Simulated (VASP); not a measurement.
All values below come from r2SCAN meta-GGA, VASP's PBE PAW potentials (set 64) (plane waves; VASP 6.6.1).

The input files of a VASP run:

INCAR:
```
EDIFF = 1E-8
IBRION = 1   ! quasi-Newton
NELM = 100
NSW = 30   ! most ionic steps
ISMEAR = 1   ! Methfessel-Paxton
MAGMOM = 2*3.8 2*-0.2
SIGMA = 0.1
LMAXMIX = 4   ! l cut-off of mixed one-centre charges
PREC = Accurate
LASPH = .True.   ! aspherical one-centre terms
LWAVE = .False.
LORBIT = 10
ISPIN = 2
ALGO = Normal   ! blocked Davidson
METAGGA = R2SCAN
ENCUT = 400
ISIF = 2
EDIFFG = -0.001   ! ionic stop
LMIXTAU = .True.
LREAL = .False.   ! projection in real space or not
SYSTEM = MnAs
LCHARG = .False.
```

**KPOINTS**
```
Automatic mesh
0
Gamma
9 9 5
0 0 0
```

### POSCAR
```
MnAs
1.0
  1.8739096162  -3.2457061577   0.0000000000
  1.8739096162   3.2457061577   0.0000000000
  0.0000000000   0.0000000000   5.6725414644
Mn As
2 2
Direct
  0.0000000000   0.0000000000   0.5000000000
  0.0000000000   0.0000000000   0.0000000000
  0.3333330000   0.6666670000   0.2500000000
  0.6666670000   0.3333330000   0.7500000000
```

POTCAR, in this order: Mn_pv As (PBE.64 set). Program: vasp_std.

What VASP printed:

### OUTCAR
```
 ion  position               nearest neighbor table
   1  0.000  0.000  0.500-   3 2.59   4 2.59   4 2.59   3 2.59   4 2.59   3 2.59   2 2.84   2 2.84
  LATTYP: Found a hexagonal cell.
 ALAT       =     3.7478187939
 C/A-ratio  =     1.5135580924
 Subroutine PRICEL returns:
 Original cell was already a primitive cell.
 Subroutine GETGRP returns: Found 24 space group operations
The static configuration has the point symmetry D_3d.
 The point group associated with its full space group is D_6h.
The dynamic configuration has the point symmetry D_3d.
The overall configuration has the point symmetry D_3d.
 Subroutine INISYM returns: Found 24 space group operations
 Subroutine IBZKPT returns following result:
 Found     36 irreducible k-points:

 Following reciprocal coordinates:
            Coordinates               Weight
  0.000000  0.000000  0.000000      1.000000
  0.111111  0.000000  0.000000      6.000000
  0.222222  0.000000  0.000000      6.000000
  0.333333  0.000000  0.000000      6.000000
  0.444444  0.000000  0.000000      6.000000
  0.111111  0.111111  0.000000      6.000000
  0.222222  0.111111  0.000000     12.000000
  0.333333  0.111111  0.000000     12.000000
  0.444444  0.111111  0.000000      6.000000
  0.222222  0.222222  0.000000      6.000000
  0.333333  0.222222  0.000000     12.000000
  0.333333  0.333333  0.000000      2.000000
  0.000000  0.000000  0.200000      2.000000
  0.111111  0.000000  0.200000     12.000000
  0.222222  0.000000  0.200000     12.000000
  0.333333  0.000000  0.200000     12.000000
  0.444444  0.000000  0.200000     12.000000
  0.111111  0.111111  0.200000     12.000000
  0.222222  0.111111  0.200000     24.000000
  0.333333  0.111111  0.200000     24.000000
  0.444444  0.111111  0.200000     12.000000
  0.222222  0.222222  0.200000     12.000000
  0.333333  0.222222  0.200000     24.000000
  0.333333  0.333333  0.200000      4.000000
  0.000000  0.000000  0.400000      2.000000
  0.111111  0.000000  0.400000     12.000000
  0.222222  0.000000  0.400000     12.000000
  0.333333  0.000000  0.400000     12.000000
  0.444444  0.000000  0.400000     12.000000
  0.111111  0.111111  0.400000     12.000000
  0.222222  0.111111  0.400000     24.000000
  0.333333  0.111111  0.400000     24.000000
  0.444444  0.111111  0.400000     12.000000
  0.222222  0.222222  0.400000     12.000000
  0.333333  0.222222  0.400000     24.000000
  0.333333  0.333333  0.400000      4.000000
   k-points           NKPTS =     36   k-points in BZ     NKDIM =     36   number of bands    NBANDS=     26
   number of dos      NEDOS =    301   number of ions     NIONS =      4
   total plane-waves  NPLWV =  23040
   dimension x,y,z NGX =    24 NGY =   24 NGZ =   40
   dimension x,y,z NGXF=    48 NGYF=   48 NGZF=   80
   ions per type =               2   2
   PREC   = accura    normal or accurate (medium, high low for compatibility)
   ISTART =      0    job   : 0-new  1-cont  2-samecut
   ICHARG =      2    charge: 1-file 2-atom 10-const
   ISPIN  =      2    spin polarized calculation?
   LNONCOLLINEAR =      F non collinear calculations
   LSORBIT =      F    spin-orbit coupling
   INIWAV =      1    electr: 0-lowe 1-rand  2-diag
   ENCUT  =  400.0 eV  29.40 Ry    5.42 a.u.   6.11  6.11  9.25*2*pi/ulx,y,z
   NELM   =    100;   NELMIN=  2; NELMDL= -5     # of ELM steps
   EDIFF  = 0.1E-07   stopping-criterion for ELM
   LREAL  =      F    real-space projection
   NLSPLINE    = F    spline interpolate recip. space projectors
   LMAXMIX     =    4 max onsite mixed and CHGCAR
   VOSKOWN=      0    Vosko Wilk Nusair interpolation
   EDIFFG = -.1E-02   stopping-criterion for IOM
...
```

**OSZICAR**
```
       N       E                     dE             d eps       ncg     rms          rms(c)
DAV:   1     0.264444902126E+03    0.26444E+03   -0.17958E+04  4248   0.125E+03
DAV:   2    -0.514424473403E+02   -0.31589E+03   -0.30390E+03  3836   0.377E+02
DAV:   3    -0.688569031169E+02   -0.17414E+02   -0.17023E+02  4298   0.964E+01
DAV:   4    -0.692262852268E+02   -0.36938E+00   -0.36670E+00  4160   0.133E+01
DAV:   5    -0.692317166060E+02   -0.54314E-02   -0.54302E-02  4336   0.187E+00    0.176E+01
DAV:   6    -0.648442443348E+02    0.43875E+01   -0.38374E+01  3966   0.693E+01    0.207E+01
DAV:   7    -0.609646240121E+02    0.38796E+01   -0.86113E+00  3896   0.358E+01    0.699E+00
DAV:   8    -0.608211434030E+02    0.14348E+00   -0.11353E+00  3956   0.719E+00    0.456E+00
DAV:   9    -0.606113007743E+02    0.20984E+00   -0.34011E-01  4154   0.529E+00    0.259E+00
DAV:  10    -0.608084624313E+02   -0.19716E+00   -0.11971E-01  3916   0.320E+00    0.114E+00
DAV:  11    -0.608638516942E+02   -0.55389E-01   -0.27383E-02  4140   0.140E+00    0.258E-01
DAV:  12    -0.608735008454E+02   -0.96492E-02   -0.91013E-03  3884   0.619E-01    0.151E-01
DAV:  13    -0.608740523427E+02   -0.55150E-03   -0.79122E-04  4080   0.174E-01    0.686E-02
DAV:  14    -0.608739558547E+02    0.96488E-04   -0.24158E-04  4234   0.102E-01    0.212E-02
DAV:  15    -0.608739777063E+02   -0.21852E-04   -0.53668E-05  3892   0.488E-02    0.175E-02
DAV:  16    -0.608739791950E+02   -0.14887E-05   -0.21897E-06  4106   0.136E-02    0.101E-02
DAV:  17    -0.608739866580E+02   -0.74630E-05   -0.55215E-06  4108   0.135E-02    0.178E-03
DAV:  18    -0.608739876778E+02   -0.10197E-05   -0.41803E-07  3924   0.441E-03    0.655E-04
DAV:  19    -0.608739881092E+02   -0.43148E-06   -0.18896E-08  3372   0.988E-04    0.407E-04
DAV:  20    -0.608739876296E+02    0.47959E-06   -0.30422E-08  3726   0.113E-03    0.185E-04
DAV:  21    -0.608739876424E+02   -0.12787E-07   -0.38003E-09  2018   0.426E-04    0.614E-05
DAV:  22    -0.608739875932E+02    0.49235E-07   -0.47310E-10  2002   0.152E-04    0.219E-05
DAV:  23    -0.608739876294E+02   -0.36254E-07   -0.83936E-11  2004   0.706E-05    0.180E-05
DAV:  24    -0.608739876251E+02    0.43874E-08   -0.17426E-11  1986   0.309E-05
   1 F= -.60873988E+02 E0= -.60874241E+02  d E =-.608740E+02  mag=     7.2978
```

OUTCAR:
```
------------------------ aborting loop because EDIFF is reached ----------------------------------------
  FORCE on cell =-STRESS in cart. coord.  units (eV):
  Direction    XX          YY          ZZ          XY          YZ          ZX
  --------------------------------------------------------------------------------------
  Total        0.0512969      0.0512968      0.0182994      0.0000000      0.0000000      0.0000000
  in kB        1.1910658      1.1910655      0.4248963      0.0000000      0.0000000      0.0000000
  external PRESSURE =       0.9356759 kB  Pullay stress =       0.0000000 kB
  volume of cell :       69.00
      direct lattice vectors                 reciprocal lattice vectors
     1.873909616 -3.245706158  0.000000000     0.266821834 -0.154049682  0.000000000
     1.873909616  3.245706158  0.000000000     0.266821834  0.154049682  0.000000000
     0.000000000  0.000000000  5.672541464     0.000000000  0.000000000  0.176287826
 POSITION                                       TOTAL-FORCE (eV/Angst)
 -----------------------------------------------------------------------------------
      0.00000      0.00000      2.83627         0.000000     -0.000000     -0.000000
      0.00000      0.00000      0.00000         0.000000     -0.000000     -0.000000
      1.87391      1.08190      1.41814        -0.000000     -0.000000      0.000000
      1.87391     -1.08190      4.25441         0.000000      0.000000      0.000000
 -----------------------------------------------------------------------------------
    total drift:                               -0.000000     -0.000000     -0.000000
  FREE ENERGIE OF THE ION-ELECTRON SYSTEM (eV)
  ---------------------------------------------------
  free  energy   TOTEN  =       -60.8739876251 eV

  energy  without entropy=      -60.8747482715  energy(sigma->0) =      -60.87424117

 total charge

# of ion       s       p       d       tot
------------------------------------------
    1        0.299   6.248   4.975  11.522
    2        0.299   6.248   4.975  11.522
    3        1.235   1.579   0.043   2.857
    4        1.235   1.579   0.043   2.857
--------------------------------------------------
tot          3.068  15.654  10.035  28.757

 magnetization (x)

# of ion       s       p       d       tot
------------------------------------------
    1        0.042   0.035   3.679   3.756
    2        0.042   0.035   3.679   3.756
    3        0.020  -0.195   0.009  -0.167
    4        0.020  -0.195   0.009  -0.167
--------------------------------------------------
tot          0.123  -0.321   7.376   7.178

 reached required accuracy - stopping structural energy minimisation
```
(Selected blocks of OUTCAR.)

**OUTCAR**
```
 val. band max:        6.6152618618   @ k =   0.2222   0.1111   0.2000

 cond. band min:       6.7101904906   @ k =   0.2222   0.1111   0.2000


 Fermi energy:         6.7069298314

 spin component 1

 k-point     1 :       0.0000    0.0000    0.0000
  band No.  band energies     occupation
      1     -46.0955      1.00000
      2     -46.0955      1.00000
      3     -46.0856      1.00000
      4     -46.0855      1.00000
      5     -46.0002      1.00000
      6     -45.9023      1.00000
      7      -6.9505      1.00000
      8      -4.2696      1.00000
      9      -0.0949      1.00000
     10       1.7927      1.00000
     11       1.7929      1.00000
     12       2.2468      1.00000
     13       2.7962      1.00000
     14       2.7964      1.00000
     15       3.0711      1.00000
     16       3.0715      1.00000
     17       3.8708      1.00000
     18       3.8709      1.00000
     19       5.2140      1.00000
     20       7.0732     -0.00000
     21       7.0732     -0.00000
     22       8.2451     -0.00000
     23       9.1231      0.00000
     24       9.1231      0.00000
     25      10.5680      0.00000
     26      11.7891      0.00000

 k-point     2 :       0.1111    0.0000    0.0000
  band No.  band energies     occupation
      1     -46.0961      1.00000
      2     -46.0955      1.00000
      3     -46.0861      1.00000
      4     -46.0856      1.00000
      5     -46.0001      1.00000
      6     -45.9018      1.00000
      7      -6.7979      1.00000
      8      -4.2501      1.00000
      9       0.0876      1.00000
     10       1.8077      1.00000
     11       1.8323      1.00000
     12       2.2239      1.00000
     13       2.7069      1.00000
     14       2.7597      1.00000
     15       2.9761      1.00000
     16       3.1197      1.00000
     17       3.8169      1.00000
     18       3.8670      1.00000
     19       5.1850      1.00000
     20       6.0882      1.00000
...
```

The compound is MnAs in the NiAs type structure. It was relaxed first. The start is the result of an earlier pass.
